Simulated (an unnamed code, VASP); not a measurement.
# SnS2 (1T-SnS2 3 layers, AA) in two plane-wave programs, part 2 of 2

Aim: how closely do two programs agree when they are given the same cell, functional and k mesh? The structure shown is the start of the unnamed-code relaxation below; VASP solves that cell, so the two are compared at the walk's first step.

VASP 6.6.1 and the unnamed code.

So far: Set-up; the unnamed code: relaxation, PBE with D3(BJ).

### 3. VASP: single point, PBE with D3(BJ), start cell

Level of this step: PBE with D3(BJ); plane waves and PAW (S, Sn_d) (VASP).

The same cell, functional, mesh and smearing now go to VASP, with its own data sets.

Lines of VASP's logs that name or quote its potential files are left out.

The input, INCAR:

```
SYSTEM = SnS2
PREC = Accurate
ENCUT = 400
EDIFF = 1E-06
NELM = 120
ISMEAR = -1
SIGMA = 0.05
LREAL = .FALSE.
ALGO = Normal
GGA = PE
IVDW = 12
NBANDS = 48
LORBIT = 11
LWAVE = .FALSE.
LCHARG = .FALSE.
ISIF = 2
LDIPOL = .TRUE.
IDIPOL = 3
DIPOL = 0.5 0.5 0.5
LVHAR = .TRUE.
LASPH = .TRUE.
GGA_COMPAT = .FALSE.
EFERMI = MIDGAP
NELMDL = -8
KPAR = 2
```

The input, POSCAR:

```
SnS2
1.0
    3.7000000000      0.0000000000      0.0000000000
   -1.8500000000      3.2042940000      0.0000000000
    0.0000000000      0.0000000000     53.8455010000
S Sn
6 3
Direct
    0.6666666667      0.3333333333      0.3937190593
    0.3333333333      0.6666666667      0.4274297123
    0.6666666667      0.3333333333      0.4831446735
    0.3333333333      0.6666666667      0.5168553265
    0.6666666667      0.3333333333      0.5725702877
    0.3333333333      0.6666666667      0.6062809407
    0.0000000000      0.0000000000      0.4105743765
    0.0000000000      0.0000000000      0.4999999907
    0.0000000000      0.0000000000      0.5894256049
```

The input, KPOINTS:

```
Automatic mesh
0
Gamma
12 12 1
0 0 0
```

Potentials, in the order of the species: S and Sn_d (PBE family, release 64).

Command:

```console
> mpirun -np 2 vasp_std
```

Numbers of over 12 decimals in the logs are rounded to 6 here.

The log of the run:

```text
[banner, memory and clock lines left out]
running    2 mpi-ranks, on    1 nodes
 distrk:  each k-point on    1 cores,    2 groups
 distr:  one band on    1 cores,    1 groups

 POSCAR found type information on POSCAR S Sn
 POSCAR found :  2 types and       9 ions
 LDA part: xc-table for (Slater+PW92), standard interpolation
|                                                                             |
|           W    W    AA    RRRRR   N    N  II  N    N   GGGG   !!!           |
|           W    W   A  A   R    R  NN   N  II  NN   N  G    G  !!!           |
|           W    W  A    A  R    R  N N  N  II  N N  N  G       !!!           |
|           W WW W  AAAAAA  RRRRR   N  N N  II  N  N N  G  GGG   !            |
|           WW  WW  A    A  R   R   N   NN  II  N   NN  G    G                |
|           W    W  A    A  R    R  N    N  II  N    N   GGGG   !!!           |
|                                                                             |
|     One of the lattice vectors is very long (>50 A), but AMIN is rather     |
|     large. This can spoil convergence since charge sloshing might occur     |
|     along the long lattice vector. If problems with convergence are         |
|     observed, try to decrease AMIN to a smaller value (e.g. 0.01).          |
|     Note: This warning only applies if the self-consistency cycle is        |
|     used.                                                                   |
|                                                                             |

 POSCAR, INCAR and KPOINTS ok, starting setup
 FFT: planning ... GRIDC
 FFT: planning ... GRID_SOFT
 FFT: planning ... GRID
 WAVECAR not read
 entering main loop
       N       E                     dE             d eps       ncg     rms          rms(c)
DAV:   1     0.692966759718E+03    0.69297E+03   -0.30459E+04  2176   0.117E+03
DAV:   2     0.654886241009E+02   -0.62748E+03   -0.61373E+03  2352   0.299E+02
DAV:   3    -0.264804096186E+02   -0.91969E+02   -0.91203E+02  2160   0.146E+02
DAV:   4    -0.311601672310E+02   -0.46798E+01   -0.46584E+01  2520   0.363E+01
DAV:   5    -0.312702947448E+02   -0.11013E+00   -0.11006E+00  2728   0.502E+00
DAV:   6    -0.312731122927E+02   -0.28175E-02   -0.28173E-02  2784   0.727E-01
DAV:   7    -0.312731621760E+02   -0.49883E-04   -0.49881E-04  2840   0.100E-01
DAV:   8    -0.312731635973E+02   -0.14213E-05   -0.14213E-05  2568   0.158E-02    0.257E+01
DAV:   9    -0.289175304869E+02    0.23556E+01   -0.39432E+00  2616   0.177E+01    0.167E+01
DAV:  10    -0.287572300912E+02    0.16030E+00   -0.35769E+00  2712   0.102E+01    0.298E+00
DAV:  11    -0.286344728562E+02    0.12276E+00   -0.96556E-01  2392   0.816E+00    0.130E+00
DAV:  12    -0.286370182660E+02   -0.25454E-02   -0.39305E-02  2352   0.121E+00    0.801E-01
DAV:  13    -0.286365074277E+02    0.51084E-03   -0.69885E-03  2616   0.989E-01    0.721E-01
DAV:  14    -0.286364835479E+02    0.23880E-04   -0.15275E-03  2144   0.218E-01    0.420E-01
[...]
DAV:  19    -0.286364986945E+02   -0.23460E-04   -0.14049E-06  1472   0.656E-03    0.651E-03
DAV:  20    -0.286366435372E+02   -0.14484E-03   -0.17815E-05  1768   0.200E-02    0.368E-02
DAV:  21    -0.286366546124E+02   -0.11075E-04   -0.10229E-06  1496   0.815E-03    0.116E-02
DAV:  22    -0.286366688150E+02   -0.14203E-04   -0.43893E-07  1344   0.384E-03    0.537E-03
DAV:  23    -0.286367344678E+02   -0.65653E-04   -0.30504E-06  1608   0.816E-03    0.397E-03
DAV:  24    -0.286367583951E+02   -0.23927E-04   -0.95257E-07  1576   0.501E-03    0.507E-03
DAV:  25    -0.286367628293E+02   -0.44342E-05   -0.17678E-07  1352   0.213E-03    0.210E-03
DAV:  26    -0.286367626661E+02    0.16317E-06   -0.46375E-08  1352   0.134E-03
   1 F= -.31681265E+02 E0= -.31681265E+02  d E =-.332343E-06
```

OUTCAR, selected parts (step 3):

```text
ion  position               nearest neighbor table
   1  0.667  0.333  0.394-   7 2.32   7 2.32   7 2.32
   2  0.333  0.667  0.427-   7 2.32   7 2.32   7 2.32
   3  0.667  0.333  0.483-   8 2.32   8 2.32   8 2.32
   4  0.333  0.667  0.517-   8 2.32   8 2.32   8 2.32
   5  0.667  0.333  0.573-   9 2.32   9 2.32   9 2.32
   6  0.333  0.667  0.606-   9 2.32   9 2.32   9 2.32
   7  0.000  0.000  0.411-   1 2.32   1 2.32   1 2.32   2 2.32   2 2.32   2 2.32
   8  0.000  0.000  0.500-   3 2.32   3 2.32   3 2.32   4 2.32   4 2.32   4 2.32
   9  0.000  0.000  0.589-   5 2.32   5 2.32   5 2.32   6 2.32   6 2.32   6 2.32

  LATTYP: Found a hexagonal cell.
 ALAT       =     3.7000000000
 C/A-ratio  =    14.5528381081

 Subroutine GETGRP returns: Found 12 space group operations
 (whereof 12 operations were pure point group operations)

The static configuration has the point symmetry D_3d.

 Found     19 irreducible k-points:

   k-points           NKPTS =     19   k-points in BZ     NKDIM =     19   number of bands    NBANDS=     48

   dimension x,y,z NGX =    24 NGY =   24 NGZ =  360
   dimension x,y,z NGXF=    48 NGYF=   48 NGZF=  720

   ENCUT  =  400.0 eV  29.40 Ry    5.42 a.u.   6.03  6.03 87.81*2*pi/ulx,y,z

   NELECT =      78.0000    total number of electrons

 k-points in reciprocal lattice and weights: Automatic mesh
   0.00000000  0.00000000  0.00000000       0.007
   0.08333333  0.00000000  0.00000000       0.042
   0.16666667  0.00000000  0.00000000       0.042
   0.25000000  0.00000000  0.00000000       0.042
   0.33333333 -0.00000000  0.00000000       0.042
   0.41666667  0.00000000  0.00000000       0.042
   0.50000000  0.00000000  0.00000000       0.021
   0.08333333  0.08333333  0.00000000       0.042
   0.16666667  0.08333333  0.00000000       0.083
[...]
0.33333333  0.25000000  0.00000000       0.083
   0.33333333  0.33333333  0.00000000       0.014

 dipolmoment           0.000000      0.000000      0.000010 electrons x Angstroem

 average (electrostatic) potential at core
       1 -93.3019       2 -93.3022       3 -93.3039       4 -93.3039       5 -93.3021
       6 -93.3018       7-109.2802       8-109.2816       9-109.2801

 E-fermi :  -1.4644

 k-point     1 :       0.0000    0.0000    0.0000
  band No.  band energies     occupation
    ...
     35      -4.7157      2.00000
     36      -4.7157      2.00000
     37      -4.2009      2.00000
     38      -3.6571      2.00000
     39      -3.2180      2.00000
     40      -0.9161      0.00003
     41      -0.7138      0.00000
     42      -0.4645      0.00000
     43       1.1468      0.00000
     44       1.1634      0.00000
    ...

 k-point     2 :       0.0833    0.0000    0.0000
  band No.  band energies     occupation
    ...
     35      -4.1654      2.00000
     36      -4.1362      2.00000
     37      -3.5644      2.00000
     38      -3.1729      2.00000
     39      -2.8177      2.00000
     40      -0.3897      0.00000
     41      -0.2695      0.00000
     42      -0.1398      0.00000
     43       1.1611      0.00000
     44       1.2142      0.00000
    ...

 k-point     3 :       0.1667    0.0000    0.0000
  band No.  band energies     occupation
    ...
     35      -3.5867      2.00000
     36      -3.5351      2.00000
     37      -3.0946      2.00000
     38      -2.6999      2.00000
     39      -2.3605      2.00000
     40       0.2019      0.00000
     41       0.2681      0.00000
     42       0.3204      0.00000
     43       1.1885      0.00000
     44       1.3371      0.00000
    ...

 Edisp (eV)   -3.04450

  Total      54.24175    54.24175    32.71637    -0.00000     0.00000     0.00000
  in kB     136.13216   136.13216    82.10928    -0.00000     0.00000     0.00000
  external pressure =      118.12 kB  Pullay stress =        0.00 kB

  energy-cutoff  :      400.00
  volume of cell :      638.39
      direct lattice vectors                 reciprocal lattice vectors
     3.700000000  0.000000000  0.000000000     0.270270270  0.156040613  0.000000000
    -1.850000000  3.204294000  0.000000000     0.000000000  0.312081226  0.000000000
     0.000000000  0.000000000 53.845501000     0.000000000  0.000000000  0.018571654

 POSITION                                       TOTAL-FORCE (eV/Angst)
 -----------------------------------------------------------------------------------
      1.85000      1.06810     21.20000        -0.000000      0.000000     -6.096486
     -0.00000      2.13620     23.01517        -0.000000      0.000000      6.053068
      1.85000      1.06810     26.01517        -0.000000      0.000000     -6.009356
     -0.00000      2.13620     27.83033         0.000000     -0.000000      6.009356
      1.85000      1.06810     30.83033         0.000000     -0.000000     -6.053068
     -0.00000      2.13620     32.64550         0.000000     -0.000000      6.096486
      0.00000      0.00000     22.10758        -0.000000     -0.000000      0.058798
      0.00000      0.00000     26.92275        -0.000000      0.000000      0.000000
      0.00000      0.00000     31.73792         0.000000      0.000000     -0.058798
 -----------------------------------------------------------------------------------
    total drift:                                0.000000     -0.000000      0.001829

  FREE ENERGIE OF THE ION-ELECTRON SYSTEM (eV)
  ---------------------------------------------------
  free  energy   TOTEN  =       -31.6812648491 eV

  energy  without entropy=      -31.6812645168  energy(sigma->0) =      -31.68126468

 vacuum level on the upper side and lower side of the slab         3.496         3.496

 total charge
# of ion       s       p       d       tot
------------------------------------------
    1        1.361   2.536   0.000   3.897
    2        1.362   2.537   0.000   3.899
    3        1.362   2.536   0.000   3.899
    4        1.362   2.536   0.000   3.899
    5        1.362   2.537   0.000   3.899
    6        1.361   2.536   0.000   3.897
    7        1.025   1.411  10.378  12.814
    8        1.025   1.413  10.378  12.816
    9        1.025   1.411  10.378  12.814
--------------------------------------------------
tot         11.244  19.455  31.135  61.834

[... 3 further parts left out ...]
```

### 4. Differences

Known differences besides the potentials themselves: the unnamed code cuts the interaction across the vacuum, VASP repeats the sheet with a dipole correction (LDIPOL); the cutoff is 420 eV in the unnamed code and 400 eV in VASP. Total energies have different zeros and are not compared.

Forces (eV/Å; atoms numbered as in POSCAR):

| atom | unnamed code x, y, z | VASP x, y, z |
| --- | --- | --- |
| S1 | 0.000, 0.000, -6.116 | 0.000, 0.000, -6.096 |
| S2 | 0.000, 0.000, 6.072 | 0.000, 0.000, 6.053 |
| S3 | 0.000, 0.000, -6.029 | 0.000, 0.000, -6.009 |
| S4 | 0.000, 0.000, 6.029 | 0.000, 0.000, 6.009 |
| S5 | 0.000, 0.000, -6.072 | 0.000, 0.000, -6.053 |
| S6 | 0.000, 0.000, 6.116 | 0.000, 0.000, 6.096 |
| Sn7 | 0.000, 0.000, 0.061 | 0.000, 0.000, 0.059 |
| Sn8 | 0.000, 0.000, 0.000 | 0.000, 0.000, 0.000 |
| Sn9 | 0.000, 0.000, -0.061 | 0.000, 0.000, -0.059 |

The forces differ by 9.2 meV/Å r.m.s., which is 0.3 % of the r.m.s. force of 2.853 eV/Å (both taken over all components). Where the cell holds vacuum, a pressure given here is an average over it and none of the material.

### 5. Results

| Quantity | Value |
| --- | --- |
| r.m.s. force difference (single point, PBE with D3(BJ), start cell) | 0.32 % of the r.m.s. force |

What this shows: The r.m.s. force difference is 0.32 % of the r.m.s. force (single point, PBE with D3(BJ), start cell), within the 3 % picked in this series as the mark of a large difference. Such differences can come from data sets, numerical settings and the points named under the comparisons, not from the functional's error against experiment.

[Lines on the potential files, build, host, timing and source positions are cut from VASP's logs without a mark.]

[Logs are printed without paths, hosts, clocks, repeated set-up lines and the standing remarks that a program may print on its own settings, such as how far it seeks lower states.]

[Hosts, paths, dates, database ids (printed as entryN), source tags and the programs' standing remarks are cut or masked in the printed files.]

[VASP runs that did not converge can be left out without a line of their own.]
